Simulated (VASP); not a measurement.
Data:

```
CELL_PARAMETERS angstrom
      2.47200     0.00000     0.00000
     -1.23600     2.14081     0.00000
      0.00000     0.00000     4.02114
ATOMIC_POSITIONS crystal
  Co 0.33333 0.66667 0.25000
  Co 0.66667 0.33333 0.75000
```

Computed with PBE GGA, VASP's PBE PAW potentials (set 64) (plane waves; VASP 6.6.1). Run with 400 eV cut-off, 15×15×8 Γ-centred mesh, first-order Methfessel-Paxton smearing of 0.10 eV, potentials Co.

The run has a spin-polarised start.

Problem. The ions, cell shape and volume are relaxed. Predict the relaxed structure.

Solution. 
```
CELL_PARAMETERS angstrom
      2.48996     0.00000     0.00000
     -1.24498     2.15637     0.00000
      0.00000     0.00000     4.02314
ATOMIC_POSITIONS crystal
  Co 0.33333 0.66667 0.25000
  Co 0.66667 0.33333 0.75000
```
Space group P6_3/mmc (194), at a tolerance of 0.03 Å. The cell ends with 3.24 μB, on the sites 1.64 1.64 μB.

Problem. How do energy and volume change from the first to the last step?

Solution. The energy (σ→0) changes by -2.0 meV/atom and the volume by +1.5 %, in 6 ionic steps.

```
step  E(σ→0) (eV)  max force (eV/Å)  pressure (GPa)  volume (Å³)
----  -----------  ----------------  --------------  -----------
1        -14.0695             0.000            3.47        21.28
2        -14.0689             0.000           -3.63        22.00
3        -14.0734             0.000           -0.17        21.63
4        -14.0734             0.000           -0.06        21.62
5        -14.0735             0.000            0.08        21.60
6        -14.0735             0.000            0.09        21.60
```

The structure comes from a computed database's Co entry (P6_3/mmc); how it stands against other phases isn't given here. This run relaxes it. Symmetry was kept, so distortions that lower it aren't found.
